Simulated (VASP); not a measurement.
Level of theory: LDA (Ceperley-Alder, Perdew-Zunger), VASP's LDA PAW potentials (set 64) (plane waves; VASP).

A VASP calculation is set up with these files.

### INCAR
```
EDIFF = 1E-6   # SCF stop (eV)
LREAL = F
NSW = 40   # most ionic steps
IBRION = 2
LMAXMIX = 4
NELM = 100   # most electronic steps
LASPH = T   # aspherical one-centre terms
LWAVE = F
ISIF = 3
ALGO = Normal
ENCUT = 500
ISMEAR = 0
SYSTEM = CdS
PSTRESS = 200   # kbar
EDIFFG = -0.02   # ionic stop
PREC = Accurate
SIGMA = 0.05   # width (eV)
LCHARG = F
```

File POSCAR:
```
CdS
1.0
  1.8945246184  -3.2814113180   0.0000000000
  1.8945246184   3.2814113180   0.0000000000
  0.0000000000   0.0000000000   6.3828032510
Cd S
2 2
Cart
  1.8945246184  -1.0938059603   3.2267485706
  1.8945246184   1.0938059603   0.0353469451
  1.8945246184  -1.0938059603   5.5623715061
  1.8945246184   1.0938059603   2.3709698806
```

**KPOINTS**
```
kpoints
0
G
  7 7 4
```

POTCAR, in this order: Cd S (LDA.64 set). Program: vasp_std.

The run wrote:

OSZICAR:
```
       N       E                     dE             d eps       ncg     rms          rms(c)
DAV:   1     0.266281434819E+03    0.26628E+03   -0.18029E+04  1056   0.151E+03
DAV:   2    -0.108091572635E+01   -0.26736E+03   -0.26127E+03  1170   0.381E+02
DAV:   3    -0.149050336132E+02   -0.13824E+02   -0.13781E+02  1284   0.894E+01
DAV:   4    -0.150474846901E+02   -0.14245E+00   -0.14235E+00  1230   0.897E+00
DAV:   5    -0.150498453512E+02   -0.23607E-02   -0.23605E-02  1278   0.111E+00    0.198E+01
DAV:   6    -0.139951780685E+02    0.10547E+01   -0.24610E+00  1446   0.205E+01    0.140E+01
DAV:   7    -0.139745927638E+02    0.20585E-01   -0.14872E+00  1194   0.767E+00    0.298E+00
DAV:   8    -0.139318339277E+02    0.42759E-01   -0.29869E-01  1292   0.614E+00    0.899E-01
DAV:   9    -0.139317686043E+02    0.65323E-04   -0.28680E-02  1242   0.232E+00    0.153E-01
DAV:  10    -0.139316275456E+02    0.14106E-03   -0.10042E-03  1266   0.449E-01    0.551E-02
DAV:  11    -0.139316404448E+02   -0.12899E-04   -0.17190E-04  1212   0.112E-01    0.247E-02
DAV:  12    -0.139316400765E+02    0.36825E-06   -0.19600E-05  1288   0.604E-02    0.178E-02
DAV:  13    -0.139316400078E+02    0.68721E-07   -0.35622E-06   924   0.286E-02
   1 F= -.40251047E+01 E0= -.40251047E+01  d E =-.402510E+01
```

### OUTCAR
```
------------------------ aborting loop because EDIFF is reached ----------------------------------------
  FORCE on cell =-STRESS in cart. coord.  units (eV):
  Direction    XX          YY          ZZ          XY          YZ          ZX
  --------------------------------------------------------------------------------------
  Total        9.8863169      9.8863074      9.8713347      0.0000000      0.0000000      0.0000000
  in kB      199.5918178    199.5916259    199.2893457      0.0000000      0.0000000      0.0000000
  external PRESSURE =      -0.5090702 kB  Pullay stress =     200.0000000 kB
  volume of cell :       79.36
      direct lattice vectors                 reciprocal lattice vectors
     1.894524618 -3.281411318  0.000000000     0.263918450 -0.152373461  0.000000000
     1.894524618  3.281411318  0.000000000     0.263918450  0.152373461  0.000000000
     0.000000000  0.000000000  6.382803251     0.000000000  0.000000000  0.156670974
  FREE ENERGIE OF THE ION-ELECTRON SYSTEM (eV)
  ---------------------------------------------------
  free  energy   TOTEN  =       -13.9316400078 eV

  energy  without entropy=      -13.9316400078  energy(sigma->0) =      -13.93164001
  enthalpy is  TOTEN    =        -4.0251047103 eV   P V=        9.9065352974

 reached required accuracy - stopping structural energy minimisation
```
(Selected blocks of OUTCAR.)

**OUTCAR**
```
 val. band max:        3.4478968060   @ k =   0.0000   0.0000   0.0000

 cond. band min:       4.8031573485   @ k =   0.0000   0.0000   0.0000


 Fermi energy:         3.7229534443

 k-point     1 :       0.0000    0.0000    0.0000
  band No.  band energies     occupation
      1     -10.6346      2.00000
      2      -9.9518      2.00000
      3      -5.5958      2.00000
      4      -5.4901      2.00000
      5      -5.4901      2.00000
      6      -5.3373      2.00000
      7      -5.3373      2.00000
      8      -4.7776      2.00000
      9      -4.7776      2.00000
     10      -4.6221      2.00000
     11      -4.6221      2.00000
     12      -4.1814      2.00000
     13      -2.8317      2.00000
     14       2.3133      2.00000
     15       2.3133      2.00000
     16       3.2212      2.00000
     17       3.4479      2.00000
     18       3.4479      2.00000
     19       4.8032      0.00000
     20       6.5080      0.00000
     21       9.4676      0.00000
     22       9.7400      0.00000

 k-point     2 :       0.1429   -0.0000    0.0000
  band No.  band energies     occupation
      1     -10.5169      2.00000
      2      -9.8994      2.00000
      3      -5.5432      2.00000
      4      -5.4531      2.00000
      5      -5.4463      2.00000
      6      -5.2913      2.00000
      7      -5.2670      2.00000
      8      -4.8147      2.00000
      9      -4.7740      2.00000
     10      -4.7031      2.00000
     11      -4.6088      2.00000
     12      -4.0646      2.00000
     13      -2.6254      2.00000
     14       1.2748      2.00000
     15       1.9548      2.00000
     16       2.2927      2.00000
     17       3.0097      2.00000
     18       3.2445      2.00000
     19       5.7713      0.00000
     20       7.3345      0.00000
     21       8.9954      0.00000
     22       9.9268      0.00000

 k-point     3 :       0.2857   -0.0000    0.0000
  band No.  band energies     occupation
      1     -10.2365      2.00000
...
```

The compound is CdS in the wurtzite structure. It was relaxed first under an external pressure of 20 GPa. Real CdS turns to the rocksalt structure at a far lower pressure, so wurtzite is a hypothetical phase here, kept by the starting cell and its symmetry.
